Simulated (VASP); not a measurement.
# Cd4TeSe3 (P3m1) in VASP: single point with PBE

Aim: the single point of Cd4TeSe3 with PBE.

All numbers are computed with VASP 6.6.1; they aren't measurements. Logs are shortened: lines on timing, memory, paths and dates and some standing lists are left out, and cuts for length are marked.

## 1. The cell of the first run

The structure is trigonal, space group P3m1 (No. 156). Conventional cell: a = 4.457 Å, b = 4.457 Å, c = 14.565 Å, α = 90.00°, β = 90.00°, γ = 120.00°. Cd (site symmetry 3m) has 4 Se at 2.69 to 2.71 Å within 3.5 Å. Cd (site symmetry 3m) has 3 Se at 2.71 Å and 1 Te at 2.87 Å within 3.6 Å. Cd (site symmetry 3m) has 4 Se at 2.69 to 2.71 Å within 3.5 Å. Within 3.5 Å of Cd (site symmetry 3m) lie 1 Se at 2.68 Å and 3 Te at 2.81 Å. Te (site symmetry 3m) has 4 Cd at 2.81 to 2.87 Å within 3.7 Å. Se (site symmetry 3m) has 4 Cd at 2.69 to 2.71 Å within 3.5 Å. Within 3.5 Å of Se (site symmetry 3m) lie 4 Cd at 2.69 to 2.71 Å. Se (site symmetry 3m) has 4 Cd at 2.68 to 2.71 Å within 3.5 Å.

## 2. Single point, PBE

Contents of INCAR:

```
SYSTEM = Cd4TeSe3
  ALGO = Normal
  EDIFF = 1E-6
  ENCUT = 500
  GGA = PE
  GGA_COMPAT = .False.
  ISIF = 2
  ISMEAR = 0
  LASPH = .True.
  LCHARG = .False.
  LREAL = .False.
  LWAVE = .False.
  NBANDS = 46
  NELM = 120
  PREC = Accurate
  SIGMA = 0.01
```

Contents of KPOINTS:

```
k-points
0
Gamma
  12 12 4
  0 0 0
```

Contents of POSCAR:

```
Cd4TeSe3
1.0
    4.4567280550      0.0000000000      0.0000000000
   -2.2283640275      3.8596397134      0.0000000000
    0.0000000000      0.0000000000     14.5654240993
Cd Te Se
4 1 3
Direct
    0.3333333333      0.6666666667      0.0060983657
    0.3333333333      0.6666666667      0.4909956824
    0.6666666667      0.3333333333      0.2483382300
    0.6666666667      0.3333333333      0.7644909686
    0.3333333333      0.6666666667      0.6877228874
    0.3333333333      0.6666666667      0.1907985474
    0.6666666667      0.3333333333      0.4331013229
    0.6666666667      0.3333333333      0.9484529956
```

Potentials or basis: VASP PAW PBE potentials, release 64 (Cd, Te, Se).

The run is started by

```bash
> cat potpaw_PBE.64/Cd/POTCAR potpaw_PBE.64/Te/POTCAR potpaw_PBE.64/Se/POTCAR > POTCAR
> mpirun -np 1 vasp_std > vasp.out
```

OUTCAR:

```text
SYSTEM = Cd4TeSe3
   EDIFF = 1E-6
   ENCUT = 500
   GGA = PE
   ISIF = 2
   ISMEAR = 0
   LASPH = .True.
   LREAL = .False.
   NELM = 120
   PREC = Accurate

 ion  position               nearest neighbor table
   1  0.333  0.667  0.006-   6 2.69   8 2.71   8 2.71   8 2.71
   2  0.333  0.667  0.491-   7 2.71   7 2.71   7 2.71   5 2.87
   3  0.667  0.333  0.248-   7 2.69   6 2.71   6 2.71   6 2.71
   4  0.667  0.333  0.764-   8 2.68   5 2.81   5 2.81   5 2.81
   5  0.333  0.667  0.688-   4 2.81   4 2.81   4 2.81   2 2.87
   6  0.333  0.667  0.191-   1 2.69   3 2.71   3 2.71   3 2.71
   7  0.667  0.333  0.433-   3 2.69   2 2.71   2 2.71   2 2.71
   8  0.667  0.333  0.948-   4 2.68   1 2.71   1 2.71   1 2.71

  LATTYP: Found a hexagonal cell.
 ALAT       =     4.4567280550
 C/A-ratio  =     3.2681877646

  Lattice vectors:

 A1 = (   4.4567280550,   0.0000000000,   0.0000000000)
 A2 = (  -2.2283640275,   3.8596397134,   0.0000000000)
 A3 = (   0.0000000000,   0.0000000000,  14.5654240993)

Analysis of symmetry for initial positions (statically):
=====================================================================
 Subroutine PRICEL returns:
 Original cell was already a primitive cell.

 Routine SETGRP: Setting up the symmetry group for a
 hexagonal supercell.

 Subroutine GETGRP returns: Found  6 space group operations
 (whereof  6 operations were pure point group operations)
 out of a pool of 24 trial point group operations.

The static configuration has the point symmetry C_3v.

Analysis of symmetry for dynamics (positions and initial velocities):
=====================================================================
 Subroutine PRICEL returns:
 Original cell was already a primitive cell.

 Routine SETGRP: Setting up the symmetry group for a
 hexagonal supercell.

 Subroutine GETGRP returns: Found  6 space group operations
 (whereof  6 operations were pure point group operations)
 out of a pool of 24 trial point group operations.

The dynamic configuration has the point symmetry C_3v.

 Subroutine INISYM returns: Found  6 space group operations
 (whereof  6 operations are pure point group operations),
 and found     1 'primitive' translations

----------------------------------------------------------------------------------------
[... 108 lines left out ...]
   NSW    =      0    number of steps for IOM
   IBRION =     -1    ionic relax: 0-MD 1-quasi-New 2-CG
   NFREE  =      0    steps in history (QN), initial steepest desc. (CG)
   ISIF   =      2    stress and relaxation
   ISYM   =      2    0-nonsym 1-usesym 2-fastsym
   POTIM  = 0.5000    time-step for ionic-motion
   TEBEG  =    0.0;   TEEND  =   0.0 temperature during run
   PSTRESS=    0.0 pullay stress
   NELECT =      72.0000    total number of electrons
   NUPDOWN=      -1.0000    fix difference up-down
   EMIN   =  10.00;   EMAX   =-10.00  energy-range for DOS
   EFERMI =   0.00;   METHOD = LEGACY
   ISMEAR =     0;   SIGMA  =   0.01  broadening in eV -4-tet -1-fermi 0-gaus
   EFERMI_NEDOS =   21; number of points for ismear=-14 and -15
   IALGO  =     38    algorithm
   IMIX   =      4    mixing-type and parameters
     AMIX     =   0.40;   BMIX     =  1.00
     AMIX_MAG =   1.60;   BMIX_MAG =  1.00
  volume/ion in A,a.u.               =      31.32       211.35
  Fermi-wavevector in a.u.,A,eV,Ry     =   1.080331  2.041530 15.879575  1.167116
  Thomas-Fermi vector in A             =   2.216320
   LORBIT       =      0    0 simple, 1 ext, 2 COOP (PROOUT), +10 PAW based schemes
   GGA     = PE    functional components
   LHFCALC =     F    Hartree Fock is set to
   AEXX    =    0.0000 exact exchange contribution
   IVDW    =     0    specifies the selected vdW correction
   LEPSILON=     F    determine dielectric tensor
   LRPA    =     F    only Hartree local field effects (RPA)
 non-spin polarized calculation
 Gauss-broadening in eV      SIGMA  =   0.01
  energy-cutoff  :      500.00
  volume of cell :      250.55
 maximum number of plane-waves:      6390
 NGX is ok and might be reduce to    36
   NGX = 17   NGY = 17   NGZ = 53

 number of electron      71.9999991 magnetization

 Free energy of the ion-electron system (eV)
  ---------------------------------------------------
  ext. energy  EPLUGINS =         0.00000000
  ---------------------------------------------------
  free energy    TOTEN  =       -21.19979620 eV

  energy without entropy =      -21.19979620  energy(sigma->0) =      -21.19979620

 E-fermi :   1.3109     XC(G=0):  -8.5462

 val. band max:        1.2765435972   @ k =   0.0000   0.0000   0.0000
 cond. band min:       1.3439150787   @ k =   0.0000   0.0000   0.0000
 fundamental gap:      0.0673714815
 Fermi energy:         1.3108669371

 k-point     1 :       0.0000    0.0000    0.0000
  band No.  band energies     occupation
      1     -11.4363      2.00000
      2     -11.3157      2.00000
      3     -11.1974      2.00000
      4      -9.5754      2.00000
      5      -6.9750      2.00000
      6      -6.9750      2.00000
[... 1165 lines left out ...]
     45       6.7524      0.00000
     46       6.9164      0.00000

 [... further k-points ...]

------------------------ aborting loop because EDIFF is reached ----------------------------------------

  FORCE on cell =-STRESS in cart. coord.  units (eV):
  Direction    XX          YY          ZZ          XY          YZ          ZX
  --------------------------------------------------------------------------------------
  -------------------------------------------------------------------------------------
  Total        0.3074629      0.3074629      0.3210098      0.0000000     -0.0000000      0.0000000
  in kB        1.9661530      1.9661530      2.0527817      0.0000000     -0.0000000      0.0000000
  external PRESSURE =       1.9950292 kB  Pullay stress =       0.0000000 kB

 VOLUME and BASIS-vectors are now :
 -----------------------------------------------------------------------------
  energy-cutoff  :      500.00
  volume of cell :      250.55
      direct lattice vectors                 reciprocal lattice vectors
     4.456728055  0.000000000  0.000000000     0.224379856  0.129545770  0.000000000
    -2.228364028  3.859639713  0.000000000     0.000000000  0.259091541  0.000000000
     0.000000000  0.000000000 14.565424099     0.000000000  0.000000000  0.068655742

 POSITION                                       TOTAL-FORCE (eV/Angst)
 -----------------------------------------------------------------------------------
     -0.00000      2.57309      0.08883        -0.000000      0.000000     -0.001625
     -0.00000      2.57309      7.15156        -0.000000     -0.000000      0.009788
      2.22836      1.28655      3.61715        -0.000000     -0.000000     -0.001852
      2.22836      1.28655     11.13514         0.000000      0.000000     -0.008511
     -0.00000      2.57309     10.01698         0.000000      0.000000     -0.004282
     -0.00000      2.57309      2.77906         0.000000     -0.000000      0.001670
      2.22836      1.28655      6.30830        -0.000000     -0.000000      0.002761
      2.22836      1.28655     13.81462         0.000000     -0.000000      0.002051
 -----------------------------------------------------------------------------------
    total drift:                               -0.000000     -0.000000      0.000744

  FREE ENERGIE OF THE ION-ELECTRON SYSTEM (eV)
  ---------------------------------------------------
  free  energy   TOTEN  =       -21.1997962019 eV

  energy  without entropy=      -21.1997962016  energy(sigma->0) =      -21.19979620
```

OSZICAR:

```text
N       E                     dE             d eps       ncg     rms          rms(c)
DAV:   1     0.478876897449E+03    0.47888E+03   -0.32557E+04  6348   0.135E+03
DAV:   2     0.771333430529E+01   -0.47116E+03   -0.45874E+03  7042   0.331E+02
DAV:   3    -0.222354305207E+02   -0.29949E+02   -0.29781E+02  7550   0.812E+01
DAV:   4    -0.226096673775E+02   -0.37424E+00   -0.37386E+00  7604   0.842E+00
DAV:   5    -0.226133811329E+02   -0.37138E-02   -0.37135E-02  7472   0.775E-01    0.107E+01
DAV:   6    -0.212563408968E+02    0.13570E+01   -0.28448E+00  7424   0.114E+01    0.866E+00
DAV:   7    -0.212076579694E+02    0.48683E-01   -0.11740E+00  6984   0.409E+00    0.300E+00
DAV:   8    -0.211983268504E+02    0.93311E-02   -0.13013E-01  7042   0.262E+00    0.594E-01
DAV:   9    -0.211993830786E+02   -0.10562E-02   -0.19898E-02  7034   0.106E+00    0.228E-01
DAV:  10    -0.211995330910E+02   -0.15001E-03   -0.14657E-03  7186   0.316E-01    0.147E-01
DAV:  11    -0.211998211236E+02   -0.28803E-03   -0.76336E-04  6900   0.141E-01    0.552E-02
DAV:  12    -0.211997773883E+02    0.43735E-04   -0.18605E-04  7068   0.103E-01    0.208E-02
DAV:  13    -0.211997835641E+02   -0.61758E-05   -0.19873E-05  7132   0.208E-02    0.129E-02
DAV:  14    -0.211997957481E+02   -0.12184E-04   -0.14725E-05  6858   0.189E-02    0.654E-03
DAV:  15    -0.211997962019E+02   -0.45386E-06   -0.79288E-07  5252   0.502E-03
   1 F= -.21199796E+02 E0= -.21199796E+02  d E =-.361488E-09
```

stdout:

```text
POSCAR found type information on POSCAR CdTeSe
 POSCAR found :  3 types and       8 ions
 scaLAPACK will be used
 LDA part: xc-table for (Slater+PW92), standard interpolation
 POSCAR, INCAR and KPOINTS ok, starting setup
 FFT: planning ... GRIDC
 FFT: planning ... GRID_SOFT
 FFT: planning ... GRID
 WAVECAR not read
 entering main loop
```

Run time: 32 min. Hardware: 1 thread of AMD EPYC 7R13, shared host; peak memory 0.78 GiB.

What came out:

```yaml
Free_energy: -21.1998 eV
Pressure: 0.2 GPa
Largest_force: 0.010 eV/Å
Band_gap_on_the_k_mesh: 0.07 eV
```

Forces on the atoms (eV/Å):
```
Cd   0.000  0.000 -0.002
Cd   0.000  0.000  0.010
Cd   0.000  0.000 -0.002
Cd   0.000  0.000 -0.009
Te   0.000  0.000 -0.004
Se   0.000  0.000  0.002
Se   0.000  0.000  0.003
Se   0.000  0.000  0.002
```

Caveat: semilocal functionals underestimate gaps, and a narrow one can read as zero; spin-orbit coupling is left out, which moves the levels of the heavy elements. A k mesh can miss the band edges.
